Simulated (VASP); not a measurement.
Method: r2SCAN meta-GGA, VASP's PBE PAW potentials (set 64) (plane waves; VASP).

VASP ran on this input.

**POSCAR**
```
CaC2
1.0
  3.5450320926  -1.8925015276   0.0005472529
  3.5450320926   1.8925015276   0.0005472529
 -2.1426872844   0.0000000000   7.0271227519
Ca C
2 4
direct
  0.7976300794   0.7976300794   0.7533034660
  0.2023699206   0.2023699206   0.2466965340
  0.0803539647   0.0803539647   0.5653770071
  0.9196460353   0.9196460353   0.4346229929
  0.4511292906   0.4511292906   0.0591885479
  0.5488707094   0.5488707094   0.9408114521
```

### INCAR
```
SYSTEM=CaC2
PREC=Accurate; ENCUT=520; LREAL=.FALSE.
LASPH=.TRUE.
EDIFF=1E-6; NELM=100; ALGO=Normal
LMIXTAU=.TRUE.
ISMEAR=0; SIGMA=0.05
METAGGA=R2SCAN
IBRION=2; NSW=60; ISIF=3
EDIFFG=-0.02
LWAVE=.FALSE.; LCHARG=.FALSE.
```

KPOINTS:
```
Automatic mesh
0
Gamma
6 6 3
0 0 0
```

POTCAR, in this order: Ca_sv C (PBE.64 set). Program: vasp_std.

The run wrote:

**OSZICAR**
```
...
DAV:  18    -0.546461502312E+02   -0.40977E-05   -0.36114E-05  1834   0.509E-02    0.494E-03
DAV:  19    -0.546461473865E+02    0.28447E-05   -0.74106E-06  1356   0.308E-02    0.316E-03
DAV:  20    -0.546461551558E+02   -0.77693E-05   -0.34348E-06  1374   0.187E-02    0.223E-03
DAV:  21    -0.546461561980E+02   -0.10422E-05   -0.56218E-07   988   0.877E-03    0.926E-04
DAV:  22    -0.546461561924E+02    0.55761E-08   -0.98255E-08   928   0.343E-03
   1 F= -.54646156E+02 E0= -.54646156E+02  d E =-.546462E+02
       N       E                     dE             d eps       ncg     rms          rms(c)
DAV:   1    -0.545142336145E+02    0.13192E+00   -0.20949E+01  1496   0.326E+01    0.221E+00
DAV:   2    -0.543810123640E+02    0.13322E+00   -0.59961E-01  2160   0.532E+00    0.136E+00
DAV:   3    -0.543235946523E+02    0.57418E-01   -0.36830E-01  2376   0.377E+00    0.444E-01
DAV:   4    -0.543306552309E+02   -0.70606E-02   -0.13541E-01  1640   0.283E+00    0.443E-01
DAV:   5    -0.543505128807E+02   -0.19858E-01   -0.11123E-02  1730   0.957E-01    0.223E-01
DAV:   6    -0.543517294568E+02   -0.12166E-02   -0.28842E-03  2278   0.348E-01    0.962E-02
DAV:   7    -0.543525424771E+02   -0.81302E-03   -0.88647E-04  1904   0.247E-01    0.152E-02
DAV:   8    -0.543527262065E+02   -0.18373E-03   -0.51591E-04  1556   0.222E-01    0.131E-02
DAV:   9    -0.543528095184E+02   -0.83312E-04   -0.15896E-04  1734   0.116E-01    0.100E-02
DAV:  10    -0.543528186751E+02   -0.91567E-05   -0.15839E-05  1912   0.365E-02    0.416E-03
DAV:  11    -0.543528179644E+02    0.71070E-06   -0.37576E-06  1748   0.156E-02
   2 F= -.54352818E+02 E0= -.54352818E+02  d E =0.293338E+00
       N       E                     dE             d eps       ncg     rms          rms(c)
DAV:   1    -0.547786410271E+02   -0.42582E+00   -0.14968E+01  1496   0.278E+01    0.193E+00
DAV:   2    -0.546761510597E+02    0.10249E+00   -0.47214E-01  2072   0.453E+00    0.116E+00
DAV:   3    -0.546475960414E+02    0.28555E-01   -0.15005E-01  2228   0.247E+00    0.459E-01
DAV:   4    -0.546355771409E+02    0.12019E-01   -0.42725E-02  1674   0.186E+00    0.375E-01
DAV:   5    -0.546542006919E+02   -0.18624E-01   -0.63724E-03  2174   0.833E-01    0.205E-01
DAV:   6    -0.546552225986E+02   -0.10219E-02   -0.95794E-04  2698   0.199E-01    0.125E-01
DAV:   7    -0.546559326796E+02   -0.71008E-03   -0.10992E-03  1862   0.249E-01    0.287E-02
DAV:   8    -0.546563394631E+02   -0.40678E-03   -0.73234E-04  1556   0.258E-01    0.111E-02
DAV:   9    -0.546564013238E+02   -0.61861E-04   -0.80932E-05  2460   0.763E-02    0.739E-03
DAV:  10    -0.546564038211E+02   -0.24972E-05   -0.50177E-06  1520   0.201E-02    0.372E-03
DAV:  11    -0.546564049251E+02   -0.11040E-05   -0.14817E-06  1252   0.124E-02    0.962E-04
DAV:  12    -0.546564053725E+02   -0.44742E-06   -0.51053E-07   922   0.678E-03
   3 F= -.54656405E+02 E0= -.54656405E+02  d E =-.102492E-01
       N       E                     dE             d eps       ncg     rms          rms(c)
DAV:   1    -0.548136400633E+02   -0.15724E+00   -0.55616E+00  1538   0.220E+01    0.204E+00
DAV:   2    -0.546969723986E+02    0.11667E+00   -0.36875E-01  2138   0.479E+00    0.127E+00
DAV:   3    -0.546196564798E+02    0.77316E-01   -0.27195E-01  2164   0.445E+00    0.301E-01
DAV:   4    -0.546696841623E+02   -0.50028E-01   -0.68804E-02  1658   0.225E+00    0.106E-01
DAV:   5    -0.546725756599E+02   -0.28915E-02   -0.61160E-03  2286   0.565E-01    0.951E-02
DAV:   6    -0.546731016620E+02   -0.52600E-03   -0.19366E-03  2544   0.286E-01    0.567E-02
DAV:   7    -0.546733825224E+02   -0.28086E-03   -0.58136E-04  1826   0.233E-01    0.205E-02
DAV:   8    -0.546732267938E+02    0.15573E-03   -0.23797E-04  2800   0.131E-01    0.831E-03
DAV:   9    -0.546732520900E+02   -0.25296E-04   -0.12536E-05  1804   0.346E-02    0.490E-03
DAV:  10    -0.546732558242E+02   -0.37342E-05   -0.88295E-06  1538   0.290E-02    0.154E-03
DAV:  11    -0.546732574797E+02   -0.16555E-05   -0.20527E-06  1072   0.173E-02    0.655E-04
DAV:  12    -0.546732583674E+02   -0.88765E-06   -0.48068E-07   856   0.674E-03
   4 F= -.54673258E+02 E0= -.54673258E+02  d E =-.168530E-01
       N       E                     dE             d eps       ncg     rms          rms(c)
DAV:   1    -0.546749522713E+02   -0.16948E-02   -0.57329E-02  1514   0.220E+00    0.212E-01
DAV:   2    -0.546736474443E+02    0.13048E-02   -0.36592E-03  1924   0.494E-01    0.121E-01
DAV:   3    -0.546732185143E+02    0.42893E-03   -0.21319E-03  1762   0.401E-01    0.208E-02
DAV:   4    -0.546734153750E+02   -0.19686E-03   -0.54692E-04  2058   0.176E-01    0.105E-02
DAV:   5    -0.546734472579E+02   -0.31883E-04   -0.44270E-05  1962   0.506E-02    0.851E-03
DAV:   6    -0.546734567769E+02   -0.95190E-05   -0.10264E-05  2396   0.217E-02    0.473E-03
DAV:   7    -0.546734657542E+02   -0.89774E-05   -0.36444E-06  1704   0.173E-02    0.171E-03
DAV:   8    -0.546734654671E+02    0.28716E-06   -0.17753E-06  1218   0.109E-02
   5 F= -.54673465E+02 E0= -.54673465E+02  d E =-.170601E-01
       N       E                     dE             d eps       ncg     rms          rms(c)
DAV:   1    -0.546725152279E+02    0.95053E-03   -0.11885E-01  1496   0.256E+00    0.126E-01
DAV:   2    -0.546722056346E+02    0.30959E-03   -0.29990E-03  1892   0.411E-01    0.823E-02
DAV:   3    -0.546720517670E+02    0.15387E-03   -0.95635E-04  2082   0.201E-01    0.294E-02
DAV:   4    -0.546720516510E+02    0.11604E-06   -0.30689E-04  1664   0.162E-01    0.276E-02
DAV:   5    -0.546721450779E+02   -0.93427E-04   -0.39345E-05  1742   0.647E-02    0.134E-02
DAV:   6    -0.546721493600E+02   -0.42821E-05   -0.68237E-06  1692   0.226E-02    0.437E-03
DAV:   7    -0.546721502782E+02   -0.91821E-06   -0.31561E-06  1518   0.154E-02
   6 F= -.54672150E+02 E0= -.54672150E+02  d E =0.131519E-02
       N       E                     dE             d eps       ncg     rms          rms(c)
DAV:   1    -0.546737680835E+02   -0.16187E-02   -0.79640E-02  1496   0.210E+00    0.103E-01
DAV:   2    -0.546735721757E+02    0.19591E-03   -0.20032E-03  1892   0.337E-01    0.673E-02
DAV:   3    -0.546734671931E+02    0.10498E-03   -0.66952E-04  1994   0.168E-01    0.235E-02
DAV:   4    -0.546734747253E+02   -0.75322E-05   -0.21092E-04  1658   0.133E-01    0.223E-02
DAV:   5    -0.546735324081E+02   -0.57683E-04   -0.26000E-05  1766   0.524E-02    0.105E-02
DAV:   6    -0.546735333759E+02   -0.96779E-06   -0.39245E-06  1524   0.176E-02
   7 F= -.54673533E+02 E0= -.54673533E+02  d E =-.679088E-04
       N       E                     dE             d eps       ncg     rms          rms(c)
DAV:   1    -0.546736800668E+02   -0.14766E-03   -0.20363E-02  1496   0.113E+00    0.544E-02
DAV:   2    -0.546736728395E+02    0.72274E-05   -0.63453E-04  1904   0.219E-01    0.285E-02
DAV:   3    -0.546736585757E+02    0.14264E-04   -0.58113E-05  1966   0.750E-02    0.815E-03
DAV:   4    -0.546736599734E+02   -0.13977E-05   -0.30705E-05  1598   0.573E-02    0.223E-03
DAV:   5    -0.546736667608E+02   -0.67874E-05   -0.72444E-06  1706   0.279E-02    0.128E-03
DAV:   6    -0.546736665441E+02    0.21669E-06   -0.86453E-07  1168   0.905E-03
   8 F= -.54673667E+02 E0= -.54673667E+02  d E =-.133168E-03
       N       E                     dE             d eps       ncg     rms          rms(c)
DAV:   1    -0.546737298133E+02   -0.63052E-04   -0.12084E-02  1496   0.875E-01    0.419E-02
DAV:   2    -0.546737262559E+02    0.35573E-05   -0.37353E-04  1904   0.168E-01    0.219E-02
DAV:   3    -0.546737192801E+02    0.69758E-05   -0.33107E-05  2032   0.555E-02    0.622E-03
DAV:   4    -0.546737197465E+02   -0.46643E-06   -0.14953E-05  1610   0.399E-02    0.170E-03
DAV:   5    -0.546737225284E+02   -0.27818E-05   -0.47964E-06  1610   0.232E-02    0.914E-04
DAV:   6    -0.546737226613E+02   -0.13292E-06   -0.68290E-07  1072   0.833E-03
   9 F= -.54673723E+02 E0= -.54673723E+02  d E =-.189285E-03
```

File OUTCAR:
```
------------------------ aborting loop because EDIFF is reached ----------------------------------------
  FORCE on cell =-STRESS in cart. coord.  units (eV):
  Direction    XX          YY          ZZ          XY          YZ          ZX
  --------------------------------------------------------------------------------------
  Total        0.0434443      0.0319041     -0.0030138      0.0000000      0.0000000     -0.0117743
  in kB        0.7152076      0.5252266     -0.0496155      0.0000000      0.0000000     -0.1938365
  external PRESSURE =       0.3969396 kB  Pullay stress =       0.0000000 kB
  volume of cell :       97.32
      direct lattice vectors                 reciprocal lattice vectors
     3.583113720 -1.914467502 -0.000375957     0.139547910 -0.261169228  0.042638928
     3.583113720  1.914467502 -0.000375957     0.139547910  0.261169228  0.042638928
    -2.167550852  0.000000000  7.093921034     0.000014791  0.000000000  0.140970284
 POSITION                                       TOTAL-FORCE (eV/Angst)
 -----------------------------------------------------------------------------------
      4.08339      0.00000      5.34461        -0.019159      0.000000     -0.001295
      0.91529      0.00000      1.74856         0.019159      0.000000      0.001295
     -0.65569      0.00000      4.00308        -0.006986      0.000000     -0.008337
      5.65437      0.00000      3.09009         0.006986      0.000000      0.008337
      3.11177      0.00000      0.41223         0.005008      0.000000     -0.003889
      1.88690      0.00000      6.68094        -0.005008      0.000000      0.003889
 -----------------------------------------------------------------------------------
    total drift:                               -0.000000     -0.000000      0.000000
  FREE ENERGIE OF THE ION-ELECTRON SYSTEM (eV)
  ---------------------------------------------------
  free  energy   TOTEN  =       -54.6737226613 eV

  energy  without entropy=      -54.6737226613  energy(sigma->0) =      -54.67372266

 reached required accuracy - stopping structural energy minimisation
```
(Selected blocks of OUTCAR.)

### CONTCAR
```
CaC2
   1.00000000000000
     3.5831137195820073   -1.9144675019866910   -0.0003759565250660
     3.5831137195820073    1.9144675019866910   -0.0003759565250660
    -2.1675508517934161    0.0000000000000000    7.0939210341788312
  Ca              C
     2     4
Direct
     0.7977166770644077    0.7977166770644077    0.7534919844542489
     0.2022833229355923    0.2022833229355923    0.2465080155457509
     0.0791871742716602    0.0791871742716602    0.5643061777152591
     0.9208128257283399    0.9208128257283399    0.4356938222847409
     0.4518182740423801    0.4518182740423801    0.0581578901680694
     0.5481817259576198    0.5481817259576198    0.9418421098319307
```

OUTCAR:
```
 val. band max:        0.5585157577   @ k =  -0.3333  -0.3333   0.3333

 cond. band min:       3.3701262491   @ k =   0.5000  -0.0000   0.3333


 Fermi energy:         0.9096062789

 k-point     1 :       0.0000    0.0000    0.0000
  band No.  band energies     occupation
      1     -39.3604      2.00000
      2     -39.3535      2.00000
      3     -19.6347      2.00000
      4     -19.5038      2.00000
      5     -19.4444      2.00000
      6     -19.4374      2.00000
      7     -19.4329      2.00000
      8     -19.4320      2.00000
      9     -12.4412      2.00000
     10     -12.0276      2.00000
     11      -3.6839      2.00000
     12      -1.9219      2.00000
     13      -1.3355      2.00000
     14      -0.4254      2.00000
     15      -0.2177      2.00000
     16      -0.1636      2.00000
     17       0.1148      2.00000
     18       0.3636      2.00000
     19       4.1256      0.00000
     20       5.0552      0.00000
     21       5.8742      0.00000
     22       6.0378      0.00000

 k-point     2 :       0.1667    0.0000   -0.0000
  band No.  band energies     occupation
      1     -39.3575      2.00000
      2     -39.3514      2.00000
      3     -19.6151      2.00000
      4     -19.5068      2.00000
      5     -19.4736      2.00000
      6     -19.4717      2.00000
      7     -19.4497      2.00000
      8     -19.4384      2.00000
      9     -12.3494      2.00000
     10     -12.0251      2.00000
     11      -3.4751      2.00000
     12      -2.1475      2.00000
     13      -1.5523      2.00000
     14      -0.6163      2.00000
     15      -0.3034      2.00000
     16      -0.2326      2.00000
     17       0.1509      2.00000
     18       0.2516      2.00000
     19       4.3583      0.00000
     20       5.1577      0.00000
     21       5.8320      0.00000
     22       5.9558      0.00000

 k-point     3 :       0.3333   -0.0000   -0.0000
  band No.  band energies     occupation
      1     -39.3513      2.00000
...
```

Energy and stress use the plane-wave basis of the starting cell. The band edges are the extremes on the 6×6×3 k-mesh only, so the gap between them is an upper bound to that of the full bands.

The structure comes from a computed database's CaC2 entry (C2/m); how it stands against other phases isn't given here. This run relaxes it. Symmetry was kept, so distortions that lower it aren't found. The start is the result of an earlier pass.
